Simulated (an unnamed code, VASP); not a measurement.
# Te2Pt in two plane-wave programs, part 2 of 2

Wanted: the spread between two codes on one cell, functional and k mesh. The cell is taken from a series of runs on this material, whose earlier steps may have relaxed, scaled, displaced or heated it; both programs get it as it stands.

VASP 6.6.1 and the unnamed code.

So far: The starting structure; VASP: zone-centre phonons, PBE.

## Step 3: unnamed code: zone-centre phonons, PBE

Level of this step: the unnamed code beside VASP: Kohn-Sham DFT, plane waves, PBE (unnamed code).

The unnamed code runs on its PAW soft_1 files.

The same cell, functional, mesh and smearing now go to the unnamed code, which takes its cutoff from its data sets.

File input.yaml:

```yaml
crystal:
  lattice:
    - [3.9035773718, 0.0, 0.0]
    - [-1.9517886859, 3.2791792546, 0.0]
    - [0.0, 0.0, 31.0]
  atoms:
    - { symbol: Pt, position: [0.3296872546, 0.6593745092, 0.3225806452] }
    - { symbol: Te, position: [0.668489706, 0.3369794121, 0.3733935118] }
    - { symbol: Te, position: [0.668489706, 0.3369794121, 0.2717677786] }
  periodic: [true, true, false]
kpoints:
  mp_grid: { grid: [12, 12, 1] }
hamiltonian:
  xc: pbe
  pseudopotentials: { kind: paw, paw: { folder: soft_1 } }
scf:
  occupations: { method: methfessel_paxton, width: 0.2 }
output:
  eigenvalues: true
phonons:
  method: dfpt
```

Run with:

```
dft run input.yaml --threads 4 --pin off --max-ram 16384MiB --backend cpu --events-out ev --progress --plain --runs-dir out
```

Numbers of over 12 decimals in the logs are rounded to 6 here.

Output:

```text
Warning: crystal.symmetry: narrowed to the stabiliser of the run's FFT grids — unitary ops 4 → 2. A phonons.method: dfpt run fills in the rows of the dynamical matrix that it does not solve by its symmetry operations, which is exact only for operations that map its FFT grids onto themselves: filled in by any other, the frequencies could depend on the order in which like atoms are typed, or, by more than the grids' own error, on where the crystal sits among the grids' points. Excluded: 2 operations. The run can therefore solve more perturbations, solve them on more k-points, or both, and cost more. [rest of the remark cut]
Engine: dft, aarch64-unknown-linux-gnu
Pseudopotentials: kind: paw
Pseudopotential: Pt, paw, valence charge 18, recommended cutoff 420 eV (normal), soft_1/Pt.paw
Pseudopotential: Te, paw, valence charge 16, recommended cutoff 420 eV (normal), soft_1/Te.paw
Functional definition: PBE
  parameter kappa = 0.804
  parameter beta = 0.066725
  exchange = pbe_x(kappa = kappa, mu = beta*pi^2/3)
  correlation = pbe_c(beta = beta)
Crystal: 3 atoms, lattice volume = 396.816 Å³
Basis set: ecut = 420 eV, 7803 PW (Γ), exchange–correlation on 54×54×432 points (8 copies of the dense FFT grid, shifted against one another)
Bands: 30, of which v1, the nominal top of the filled ones, is band 25 counted from 1 (24 counted from 0)
Symmetry: 4 space group operations
k-points: 43 of 144 (irreducible under 2 space group operations, time reversal used)
Non-local potential: Pt, projectors of the file, l = 0: 3, l = 1: 2, l = 2: 2, l = 3: 1
Non-local potential: Te, projectors of the file, l = 0: 2, l = 1: 2, l = 2: 2, l = 3: 1
PAW form: soft (Blöchl's): semilocal exchange-correlation on the pseudo side does not see the compensation charge
PAW one-centre angular grid: Pt, 590 points (default); XC on 64 Gauss nodes
PAW one-centre angular grid: Te, 590 points (default); XC on 64 Gauss nodes
Initial density: superposition of atomic densities (neutral atoms: chi_scale 0, normalization atom)
Initial wavefunctions: pseudopotential atomic-orbital guess
Functional: x = pbe(κ = 0.804, μ = 0.219515), c = pbe(β = 0.066725)
iter 1 solved again at ethr=2.63e-3 eV; its pass at ethr=3.10e-3 eV (dr2=1.32e0 eV) is discarded
SCF iter   1: F=—  HF=-26485.290646 eV  |F-HF|=—  |Δ(HF+E_count)|=         —  Δρ=2.00e-2  dr2=1.32e0  ethr=2.63e-3  ⟨swp⟩=1.5  Hψ=10637  notcnv=0
preconditioner: auto → LDOS  [metal: Δε(μ)=0.027 eV  Ē_g=8.069 eV  σ=0.200 eV  W_gap=0.11  n_scr=44 (ndim 8)  ℏωp=8.7 eV  f_vac=0.763  D(μ)=2.50/eV (n_scr^D=10)  β→1.0]
SCF iter   2: F=—  HF=-26485.063516 eV  |F-HF|=—  |Δ(HF+E_count)|=   2.27e-1  S|Δr|=    0.00e0  Δρ=7.14e-3  dr2=2.63e-1  ethr=2.63e-3  ⟨swp⟩=4.1  Hψ=3268  notcnv=0
SCF iter   3: F=—  HF=-26484.998154 eV  |F-HF|=—  |Δ(HF+E_count)|=   6.54e-2  S|Δr|=    0.00e0  Δρ=3.13e-3  dr2=4.85e-2  ethr=5.26e-4  ⟨swp⟩=3.0  Hψ=3367  notcnv=0  defer=2
SCF iter   4: F=—  HF=-26484.988050 eV  |F-HF|=—  |Δ(HF+E_count)|=   1.01e-2  S|Δr|=    0.00e0  Δρ=1.03e-3  dr2=6.14e-3  ethr=9.69e-5  ⟨swp⟩=3.1  Hψ=2679  notcnv=0  defer=2
SCF iter   5: F=—  HF=-26484.987472 eV  |F-HF|=—  |Δ(HF+E_count)|=   5.78e-4  S|Δr|=    0.00e0  Δρ=2.70e-4  dr2=4.84e-4  ethr=1.23e-5  ⟨swp⟩=3.1  Hψ=2708  notcnv=0  defer=2
SCF iter   6: F=—  HF=-26484.987629 eV  |F-HF|=—  |Δ(HF+E_count)|=   1.57e-4  S|Δr|=    0.00e0  Δρ=7.08e-5  dr2=3.46e-5  ethr=9.67e-7  ⟨swp⟩=2.9  Hψ=2122  notcnv=0  defer=2
SCF iter   7: F=—  HF=-26484.987641 eV  |F-HF|=—  |Δ(HF+E_count)|=   1.23e-5  S|Δr|=    0.00e0  Δρ=1.63e-5  dr2=1.36e-6  ethr=6.91e-8  ⟨swp⟩=3.6  Hψ=2730  notcnv=0  defer=2
SCF iter   8: F=—  HF=-26484.987746 eV  |F-HF|=—  |Δ(HF+E_count)|=   1.04e-4  S|Δr|=    0.00e0  Δρ=6.27e-6  dr2=2.21e-7  ethr=2.71e-9  ⟨swp⟩=3.6  Hψ=2960  notcnv=0  defer=2
SCF iter   9: F=—  HF=-26484.987746 eV  |F-HF|=—  |Δ(HF+E_count)|=   5.40e-8  S|Δr|=    0.00e0  Δρ=1.99e-6  dr2=1.82e-8  ethr=4.42e-10  ⟨swp⟩=2.8  Hψ=2496  notcnv=0  defer=2
SCF iter  10: F=—  HF=-26484.987746 eV  |F-HF|=—  |Δ(HF+E_count)|=   3.93e-8  S|Δr|=    0.00e0  Δρ=5.45e-7  dr2=1.27e-9  ethr=3.65e-11  ⟨swp⟩=4.0  Hψ=3158  notcnv=0  defer=2
SCF iter  11: F=—  HF=-26484.987746 eV  |F-HF|=—  |Δ(HF+E_count)|=   9.16e-9  S|Δr|=    0.00e0  Δρ=2.00e-7  dr2=2.22e-10  ethr=2.55e-12  ⟨swp⟩=3.2  Hψ=2767  notcnv=0  defer=2
SCF iter  12: F=—  HF=-26484.987746 eV  |F-HF|=—  |Δ(HF+E_count)|=   1.45e-9  S|Δr|=    0.00e0  Δρ=6.16e-8  dr2=4.03e-11  ethr=1.00e-12  ⟨swp⟩=3.2  Hψ=2687  notcnv=0  defer=2
SCF iter  13: F=-26484.987746 eV  HF=-26484.987746 eV  |F-HF|=9.46e-11  |Δ(HF+E_count)|=  4.11e-10  S|Δr|=    0.00e0  Δρ=2.81e-8  dr2=7.50e-12  ethr=1.00e-12  ⟨swp⟩=15.7  Hψ=9517  notcnv=0
SCF 1 converged in 13 iterations: F = -26484.987746 eV  dr2 = 7.50e-12
  greatest PAW one-centre occupation: 1.000 electrons in one spin orbital (limit 2), on the Pt atom at site 0 (counted from 0), in its partial waves of l = 0
DFPT response loops at Γ: preconditioner auto → none (partly filled bands, converged f_vac=0.765); β = 0.50; Broyden in place of MSR1
SCF converged after 13 iterations
Stability not checked: this state was not tested for a lower state beside it, because cold or Methfessel-Paxton smearing, or corrected tetrahedra, fill the levels in a way that the test cannot read (fill_not_monotonic; see scf.lower_state_search)
Free energy (F): -26484.987746 eV
Harris-Foulkes:  -26484.987746 eV  (|F-HF|=9.46e-11)
Internal energy: -26484.982361 eV  (E = F + TS)
E sigma→0 (E₀):  -26484.986399 eV
Entropy (-TS):   -0.005385 eV (-1.795 meV/atom)
Fermi energy:    -4.111626 eV
Step filling:    the computed levels leave a gap of 0.0101 eV = 0.1 smearing widths at the electron count; against every level under it full and every level over it empty, smearing changes F+E_penalty+E_count by -1.750 meV and its σ→0 estimate by -0.403 meV
--- Per-component energies (eV) ---
  E_band       = -1586.426038
  E_kinetic    = 941.437280
  E_local      = -114596.044365  (includes V_loc(G=0)·N_el)
  E_nonlocal   = 333.999730
  E_hartree    = 56657.685434
  E_xc         = -476.916816
  E_vxc        = -474.631635  (∫ρ·V_xc dr)
  E_paw        = -18824.762739  (= ΣΔE_a)
  E_vpaw       = -1106.559908  (= ΣTr[D̂ρ^β])
  E_aug_tail   = 0.001258  (compensation charges beyond the density's cutoff)
  E_ewald      = 49479.617857
  E_smearing   = -0.005385  (= −TS)
  E_closure    = -0.000000  (closes the sum)
  Σ components = -26484.987746   (vs F -26484.987746, Δ=0.00e0)
--- Band table (eV; the first three rows and the last of 43) ---
  k-point 0: bands = [... 21 lower, -6.8742, -5.5488, -3.2541, -3.1110, -3.0767, -2.9891, -1.3718 (-1.3718°), -0.3919, ... 1 higher]
  k-point 1: bands = [... 21 lower, -6.9223, -5.4464, -3.4975, -3.4622, -3.4566, -3.0852, -0.9760 (-0.9761°), -0.2650, ... 1 higher]
  k-point 2: bands = [... 21 lower, -7.0781, -5.3075, -4.3299, -4.1020, -3.9526, -3.0220, -0.5396 (-0.5399°), 0.0217, ... 1 higher]
  k-point 42: bands = [... 21 lower, -7.4576, -6.8414, -6.7499, -5.3399, -4.0429, -2.8756, -0.8580, 0.6671, ... 1 higher]
  ° read free of the cell's end (the report's vacuum.weakly_bound_levels)
--- Phonons (Γ-DFPT): 9 representative perturbations + reference, on 43 of 144 k-points (Σ response iterations 39) ---
  ASR residual: 2.161e-4 → 0.000e0 eV/Å²; symmetrization residual: 1.066e-4 eV/Å²
  The last average, over the group as it would stand without the narrowing to the FFT grids, took up to 4.247e-6 eV/Å² of the zone centre's force constants
  ASR residual per site (eV/Å²): 2.16e-4 1.05e-4 1.05e-4
  Γ frequencies (cm⁻¹): 0.00 0.00 0.00 89.70 89.96 111.28 118.25 123.52 149.36
  non-analytic LO–TO correction: not included (Born effective charges unavailable; polar crystals: no LO–TO splitting at Γ)
```

Wall time 3.1 min (4 threads of Arm Neoverse V1, shared host); peak memory 1.9 GiB.

## Step 4: Comparison

Known differences besides the potentials themselves: the unnamed code cuts the interaction across the vacuum, VASP repeats the sheet without a dipole correction; the data sets hold 50 valence electrons in the unnamed code (on its PAW soft_1 files) and 22 in VASP; the cutoff is 420 eV in the unnamed code and 500 eV in VASP. Total energies have different zeros and are not compared.

Compared:

| quantity | unnamed code | VASP | difference |
| --- | --- | --- | --- |
| optical mode 1 (cm⁻¹) | 89.7 | 89.8 | -0.08 % |
| optical mode 2 (cm⁻¹) | 90.0 | 89.8 | +0.15 % |
| optical mode 3 (cm⁻¹) | 111.3 | 110.9 | +0.31 % |
| optical mode 4 (cm⁻¹) | 118.2 | 118.2 | +0.06 % |
| optical mode 5 (cm⁻¹) | 123.5 | 123.5 | +0.00 % |
| optical mode 6 (cm⁻¹) | 149.4 | 149.4 | -0.03 % |

Modes are paired by rising frequency, not by their patterns, so a pair may set unlike modes beside each other; they are those without the splitting of longitudinal modes. Where the cell holds vacuum, a pressure given here is an average over it and none of the material.

## Step 5: Outcome

| Item | Value |
| --- | --- |
| r.m.s. difference of the optical zone-centre modes, each program's sorted by frequency (zone-centre phonons, PBE) | 0.16 cm⁻¹ |

What this shows: The r.m.s. difference of the optical zone-centre modes, each program's sorted by frequency is 0.16 cm⁻¹ (zone-centre phonons, PBE). The data sets hold unlike numbers of valence electrons (50 in the unnamed code and 22 in VASP), so part of the differences may come from the potentials. How closely two codes agree says nothing of how well the functional describes the real material.

[Lines on the potential files, build, host, timing and source positions are cut from VASP's logs without a mark.]

[Logs are printed without paths, hosts, clocks, repeated set-up lines and the standing remarks that a program may print on its own settings, such as how far it seeks lower states.]

[Hosts, paths, dates, database ids (printed as entryN), source tags and the programs' standing remarks are cut or masked in the printed files.]

[VASP runs that did not converge can be left out without a line of their own.]
